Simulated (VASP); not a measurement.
These are PBE GGA, VASP's PBE PAW potentials (set 64) (plane waves; VASP) values and carry that method's errors.

VASP input:

### POSCAR
```
CH4
1.0
 12.0000000000   0.0000000000   0.0000000000
  0.0000000000  12.5000000000   0.0000000000
  0.0000000000   0.0000000000  13.0000000000
C H
1 4
Direct
  0.5000000000   0.5000000000   0.5000000000
  0.5524260000   0.5503290000   0.5483940000
  0.4475730000   0.4496710000   0.5483940000
  0.5524260000   0.4496710000   0.4516060000
  0.4475730000   0.5503290000   0.4516060000
```

**KPOINTS**
```
K-points
0
Gamma
1 1 1
```

INCAR:
```
EDIFFG  =  -0.03   # ionic stop
IBRION  =  2   # conjugate gradients
LCHARG  =  F
ALGO  =  Normal   # blocked Davidson
EDIFF  =  1E-5   # SCF stop (eV)
LASPH  =  T
NSW  =  70   # most ionic steps
LWAVE  =  T
ENCUT  =  450
ISIF  =  2   # forces and stress, cell fixed
SIGMA  =  0.05   # width (eV)
SYSTEM  =  CH4
NELM  =  100
ISMEAR  =  0   # Gaussian
LREAL  =  Auto   # projection in real space or not
SYMPREC  =  1E-4
PREC  =  Normal
NELMIN  =  4
GGA  =  PE   # PBE
```

POTCAR, in this order: C H (PBE.64 set). Program: vasp_gam.

### Question
What will the output report for the number of irreducible k-points (NKPTS), largest plane-wave count, number of space-group operations, FFT grid (NGX, NGY, NGZ)?

### Answer

```yaml
number of irreducible k-points (NKPTS): 1
largest_plane_wave_count: 21118
number_of_space_group_operations: 4
FFT grid (NGX, NGY, NGZ): 64 × 70 × 70
```

The cell is a molecule in a box.
